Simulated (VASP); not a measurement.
# MoSeS in VASP: single point with HSE06

Aim: the single point of MoSeS with HSE06.

All numbers are computed with VASP 6.6.1; they aren't measurements. Logs are shortened: lines on timing, memory, paths and dates and some standing lists are left out, and cuts for length are marked.

## (1) The cell of the first run

The cell holds a sheet with vacuum, 3 atoms: a = 3.176 Å, b = 3.176 Å, c = 19.236 Å, α = 90.00°, β = 90.00°, γ = 120.00°.

## (2) Single point, HSE06

Contents of POSCAR:

```
MoSeS
1.0
    3.1756146190      0.0000000000      0.0000000000
   -1.5878073095      2.7501629327      0.0000000000
    0.0000000000      0.0000000000     19.2356545159
S Mo Se
1 1 1
Direct
    0.6666666667      0.3333333333      0.4158943484
    0.3333333333      0.6666666667      0.4955057058
    0.6666666667      0.3333333333      0.5841056516
```

Contents of INCAR.step1:

```
SYSTEM = MoSeS
ALGO = Normal
DIPOL = 0.5 0.5 0.499
EDIFF = 1E-5
ENCUT = 400
GGA = PE
GGA_COMPAT = .False.
IDIPOL = 3
ISIF = 2
ISMEAR = 0
LASPH = .True.
LCHARG = .False.
LDIPOL = .True.
LREAL = .False.
LWAVE = .True.
NBANDS = 20
NELM = 120
NELMDL = -8
PREC = Accurate
SIGMA = 0.03
```

Contents of INCAR.step2:

```
SYSTEM = MoSeS
ALGO = Normal
DIPOL = 0.5 0.5 0.499
EDIFF = 1E-6
ENCUT = 400
GGA = PE
GGA_COMPAT = .False.
HFSCREEN = 0.2079
IDIPOL = 3
ISIF = 2
ISMEAR = 0
ISTART = 1
LASPH = .True.
LCHARG = .False.
LDIPOL = .True.
LHFCALC = .True.
LREAL = .False.
LWAVE = .False.
NBANDS = 20
NELM = 120
PREC = Accurate
PRECFOCK = Normal
SIGMA = 0.03
```

Contents of KPOINTS:

```
k-points
0
Gamma
  6 6 1
  0 0 0
```

Potentials or basis: VASP PAW PBE potentials, release 64 (S, Mo_sv, Se).

Started as:

```console
$ cat potpaw_PBE.64/S/POTCAR potpaw_PBE.64/Mo_sv/POTCAR potpaw_PBE.64/Se/POTCAR > POTCAR
$ cp INCAR.step1 INCAR
$ mpirun -np 1 vasp_std > vasp.out
$ cp INCAR.step2 INCAR
$ mpirun -np 1 vasp_std > vasp.out
```

OUTCAR:

```text
SYSTEM = MoSeS
   EDIFF = 1E-6
   ENCUT = 400
   GGA = PE
   HFSCREEN = 0.2079
   ISIF = 2
   ISMEAR = 0
   ISTART = 1
   LASPH = .True.
   LHFCALC = .True.
   LREAL = .False.
   NELM = 120
   PREC = Accurate
   PRECFOCK = Normal

 ion  position               nearest neighbor table
   1  0.667  0.333  0.416-   2 2.39   2 2.39   2 2.39
   2  0.333  0.667  0.496-   1 2.39   1 2.39   1 2.39   3 2.50   3 2.50   3 2.50
   3  0.667  0.333  0.584-   2 2.50   2 2.50   2 2.50

  LATTYP: Found a hexagonal cell.
 ALAT       =     3.1756146190
 C/A-ratio  =     6.0573012861

  Lattice vectors:

 A1 = (   3.1756146190,   0.0000000000,   0.0000000000)
 A2 = (  -1.5878073095,   2.7501629327,   0.0000000000)
 A3 = (   0.0000000000,   0.0000000000,  19.2356545159)

Analysis of symmetry for initial positions (statically):
=====================================================================
 Subroutine PRICEL returns:
 Original cell was already a primitive cell.

 Routine SETGRP: Setting up the symmetry group for a
 hexagonal supercell.

 Subroutine GETGRP returns: Found  6 space group operations
 (whereof  6 operations were pure point group operations)
 out of a pool of 24 trial point group operations.

The static configuration has the point symmetry C_3v.

Analysis of symmetry for dynamics (positions and initial velocities):
=====================================================================
 Subroutine PRICEL returns:
 Original cell was already a primitive cell.

 Routine SETGRP: Setting up the symmetry group for a
 hexagonal supercell.

 Subroutine GETGRP returns: Found  6 space group operations
 (whereof  6 operations were pure point group operations)
 out of a pool of 24 trial point group operations.

The dynamic configuration has the point symmetry C_3v.

 Subroutine INISYM returns: Found  6 space group operations
 (whereof  6 operations are pure point group operations),
 and found     1 'primitive' translations

----------------------------------------------------------------------------------------

                                     Primitive cell

  volume of cell :     167.9938

  direct lattice vectors                    reciprocal lattice vectors
     3.175614619  0.000000000  0.000000000     0.314899671  0.181807410  0.000000000
    -1.587807310  2.750162933  0.000000000     0.000000000  0.363614820  0.000000000
     0.000000000  0.000000000 19.235654516     0.000000000  0.000000000  0.051986794

  length of vectors
     3.175614619  3.175614619 19.235654516     0.363614820  0.363614820  0.051986794

  position of ions in fractional coordinates (direct lattice)
     0.666666667  0.333333333  0.415894348
     0.333333333  0.666666667  0.495505706
     0.666666667  0.333333333  0.584105652

  ion indices of the primitive-cell ions
   primitive index   ion index
                 1           1
                 2           2
                 3           3

----------------------------------------------------------------------------------------

 KPOINTS: k-points

Automatic generation of k-mesh.
 Grid dimensions read from file:
 generate k-points for:    6    6    1

 Generating k-lattice:

  Cartesian coordinates                     Fractional coordinates (reciprocal lattice)
     0.052483279  0.030301235  0.000000000     0.166666667  0.000000000  0.000000000
     0.000000000  0.060602470  0.000000000     0.000000000  0.166666667  0.000000000
     0.000000000  0.000000000  0.051986794     0.000000000  0.000000000  1.000000000

  Length of vectors
     0.060602470  0.060602470  0.051986794

  Shift w.r.t. Gamma in fractional coordinates (k-lattice)
     0.000000000  0.000000000  0.000000000

 Subroutine IBZKPT returns following result:
 ===========================================

 Found      7 irreducible k-points:

 Following reciprocal coordinates:
            Coordinates               Weight
  0.000000  0.000000  0.000000      1.000000
  0.166667  0.000000  0.000000      6.000000
  0.333333  0.000000  0.000000      6.000000
  0.500000  0.000000  0.000000      3.000000
  0.166667  0.166667  0.000000      6.000000
  0.333333  0.166667  0.000000     12.000000
  0.333333  0.333333  0.000000      2.000000
   k-points           NKPTS =      7   k-points in BZ     NKDIM =     36   number of bands    NBANDS=     20
   number of dos      NEDOS =    301   number of ions     NIONS =      3
   total plane-waves  NPLWV =  72576
   dimension x,y,z NGX =    24 NGY =   24 NGZ =  126
   dimension x,y,z NGXF=    48 NGYF=   48 NGZF=  252
   ions per type =               1   1   1
   NGX,Y,Z   is equivalent  to a cutoff of  12.56, 12.56, 10.89 a.u.
   NGXF,Y,Z  is equivalent  to a cutoff of  25.13, 25.13, 21.78 a.u.
 SYSTEM =  MoSeS
   PREC   = accura    normal or accurate (medium, high low for compatibility)
   ISTART =      1    job   : 0-new  1-cont  2-samecut
   ICHARG =      0    charge: 1-file 2-atom 10-const
   ISPIN  =      1    spin polarized calculation?
   LNONCOLLINEAR =      F non collinear calculations
   LSORBIT =      F    spin-orbit coupling
   LASPH  =      T    aspherical Exc in radial PAW
   ENCUT  =  400.0 eV  29.40 Ry    5.42 a.u.   5.18  5.18 31.37*2*pi/ulx,y,z
   NELM   =    120;   NELMIN=  2; NELMDL=  0     # of ELM steps
   EDIFF  = 0.1E-05   stopping-criterion for ELM
   LREAL  =      F    real-space projection
   EDIFFG = 0.1E-04   stopping-criterion for IOM
   NSW    =      0    number of steps for IOM
   IBRION =     -1    ionic relax: 0-MD 1-quasi-New 2-CG
   NFREE  =      0    steps in history (QN), initial steepest desc. (CG)
   ISIF   =      2    stress and relaxation
   ISYM   =      3    0-nonsym 1-usesym 2-fastsym
   POTIM  = 0.5000    time-step for ionic-motion
   TEBEG  =    0.0;   TEEND  =   0.0 temperature during run
   PSTRESS=    0.0 pullay stress
   NELECT =      26.0000    total number of electrons
   NUPDOWN=      -1.0000    fix difference up-down
   EMIN   =  10.00;   EMAX   =-10.00  energy-range for DOS
   EFERMI =   0.00;   METHOD = LEGACY
   ISMEAR =     0;   SIGMA  =   0.03  broadening in eV -4-tet -1-fermi 0-gaus
   EFERMI_NEDOS =   21; number of points for ismear=-14 and -15
   IALGO  =     38    algorithm
   IMIX   =      1    mixing-type and parameters
     AMIX     =   0.40;   BMIX     =  1.00
     AMIX_MAG =   1.60;   BMIX_MAG =  1.00
  volume/ion in A,a.u.               =      56.00       377.89
  Fermi-wavevector in a.u.,A,eV,Ry     =   0.878958  1.660990 10.511419  0.772568
  Thomas-Fermi vector in A             =   1.999116
   LORBIT       =      0    0 simple, 1 ext, 2 COOP (PROOUT), +10 PAW based schemes
   GGA     = PE    functional components
   LHFCALC =     T    Hartree Fock is set to
   PRECFOCK=normal    Normal, Fast or Accurate (Low or Medium for compatibility)
   ENCUT4O =  -1.0   cutoff for four orbital integrals eV
   NKREDX  =     1    reduce k-point grid by
   NKREDY  =     1    reduce k-point grid by
   NKREDZ  =     1    reduce k-point grid by
   AEXX    =    0.2500 exact exchange contribution
   HFSCREEN=    0.2079 screening length (either q_TF or 0.3 A-1)
   HFSCREENC=   0.2079 screening length for correlation (either q_TF or 0.3 A-1)
   ENCUTFOCK=  -1.0 apply spherical cutoff to Coloumb kernel
   IVDW    =     0    specifies the selected vdW correction
   LEPSILON=     F    determine dielectric tensor
   LRPA    =     F    only Hartree local field effects (RPA)
 non-spin polarized calculation
 Gauss-broadening in eV      SIGMA  =   0.03
  energy-cutoff  :      400.00
  volume of cell :      167.99
 maximum number of plane-waves:      3065
 NGX is ok and might be reduce to    24
  NGX = 16; NGY = 16; NGZ = 96

 number of electron      26.0000001 magnetization

 dipolmoment           0.000000      0.000000     -0.035674 electrons x Angstroem

 Free energy of the ion-electron system (eV)
  ---------------------------------------------------
  ext. energy  EPLUGINS =         0.00000000
  ---------------------------------------------------
  free energy    TOTEN  =       -25.05821786 eV

  energy without entropy =      -25.05821786  energy(sigma->0) =      -25.05821786

 E-fermi :  -1.7747     XC(G=0):  -3.4000

 val. band max:       -1.9246048921   @ k =   0.3333   0.3333   0.0000
 cond. band min:       0.3597191896   @ k =   0.1667   0.1667   0.0000
 fundamental gap:      2.2843240817
 Fermi energy:        -1.7747207420

 k-point     1 :       0.0000    0.0000    0.0000
  band No.  band energies     occupation
      1     -66.6993      2.00000
      2     -39.4866      2.00000
      3     -39.1788      2.00000
      4     -39.1788      2.00000
      5     -17.9343      2.00000
      6     -16.4990      2.00000
[... 12 lines left out ...]
     19       4.2315      0.00000
     20       4.6217      0.00000

 k-point     2 :       0.1667    0.0000    0.0000
  band No.  band energies     occupation
      1     -66.6876      2.00000
      2     -39.4630      2.00000
      3     -39.2974      2.00000
      4     -39.2058      2.00000
      5     -17.4696      2.00000
      6     -16.2777      2.00000
[... 12 lines left out ...]
     19       4.7923      0.00000
     20       5.2304      0.00000

 k-point     3 :       0.3333    0.0000    0.0000
  band No.  band energies     occupation
      1     -66.6642      2.00000
      2     -39.5289      2.00000
      3     -39.4150      2.00000
      4     -39.2597      2.00000
      5     -16.3531      2.00000
      6     -15.7683      2.00000
[... 12 lines left out ...]
     19       6.1384      0.00000
     20       6.6194      0.00000

 k-point     4 :       0.5000    0.0000    0.0000
  band No.  band energies     occupation
      1     -66.6525      2.00000
      2     -39.6416      2.00000
      3     -39.3907      2.00000
      4     -39.2865      2.00000
      5     -15.6249      2.00000
      6     -15.4640      2.00000
[... 12 lines left out ...]
     19       6.6716      0.00000
     20       6.9358      0.00000

 k-point     5 :       0.1667    0.1667    0.0000
  band No.  band energies     occupation
      1     -66.6701      2.00000
      2     -39.4499      2.00000
      3     -39.4271      2.00000
      4     -39.2687      2.00000
      5     -16.6686      2.00000
      6     -15.9034      2.00000
[... 12 lines left out ...]
     19       5.8158      0.00000
     20       6.2673      0.00000

 k-point     6 :       0.3333    0.1667    0.0000
  band No.  band energies     occupation
      1     -66.6525      2.00000
      2     -39.5831      2.00000
      3     -39.3911      2.00000
      4     -39.3469      2.00000
      5     -15.6584      2.00000
      6     -15.4513      2.00000
[... 12 lines left out ...]
     19       6.8928      0.00000
     20       7.5110      0.00000

 k-point     7 :       0.3333    0.3333    0.0000
  band No.  band energies     occupation
      1     -66.6467      2.00000
      2     -39.5173      2.00000
      3     -39.4835      2.00000
      4     -39.3791      2.00000
      5     -15.2879      2.00000
      6     -15.2503      2.00000
[... 12 lines left out ...]
     19       6.1618      0.00000
     20       8.3725      0.00000

------------------------ aborting loop because EDIFF is reached ----------------------------------------

 vacuum level on the upper side and lower side of the slab       (xc-potential included)        -0.359         0.357

  FORCE on cell =-STRESS in cart. coord.  units (eV):
  Direction    XX          YY          ZZ          XY          YZ          ZX
  --------------------------------------------------------------------------------------
  -------------------------------------------------------------------------------------
  Total        0.9527572      0.9527572     -0.4967317     -0.0000000      0.0000000      0.0000000
  in kB        9.0865633      9.0865633     -4.7373911     -0.0000000      0.0000000      0.0000000
  external PRESSURE =       4.4785785 kB  Pullay stress =       0.0000000 kB

 VOLUME and BASIS-vectors are now :
 -----------------------------------------------------------------------------
  energy-cutoff  :      400.00
  volume of cell :      167.99
      direct lattice vectors                 reciprocal lattice vectors
     3.175614619  0.000000000  0.000000000     0.314899671  0.181807410  0.000000000
    -1.587807310  2.750162933  0.000000000     0.000000000  0.363614820  0.000000000
     0.000000000  0.000000000 19.235654516     0.000000000  0.000000000  0.051986794

 POSITION                                       TOTAL-FORCE (eV/Angst)
 -----------------------------------------------------------------------------------
      1.58781      0.91672      8.00000        -0.000000      0.000000      0.095008
     -0.00000      1.83344      9.53138         0.000000      0.000000      0.040707
      1.58781      0.91672     11.23565        -0.000000     -0.000000     -0.135715
 -----------------------------------------------------------------------------------
    total drift:                                0.000001     -0.000000      0.000307

  FREE ENERGIE OF THE ION-ELECTRON SYSTEM (eV)
  ---------------------------------------------------
  free  energy   TOTEN  =       -25.0582178575 eV

  energy  without entropy=      -25.0582178575  energy(sigma->0) =      -25.05821786

 vacuum level on the upper side and lower side of the slab         3.693         4.433
```

Run time: 21 min. Hardware: 1 thread of Oxide Virtual Turin-like, shared host; peak memory 0.35 GiB.

What came out:

```yaml
Free_energy: -25.0582 eV
Largest_force: 0.136 eV/Å
Band_gap_on_the_k_mesh: 2.28 eV (least direct gap 2.29 eV)
```

Forces on the atoms (eV/Å):
```
S    0.000  0.000  0.095
Mo   0.000  0.000  0.041
Se   0.000  0.000 -0.136
```

Caveat: the PAW data sets were made with another functional, which shifts forces and pressure a little.
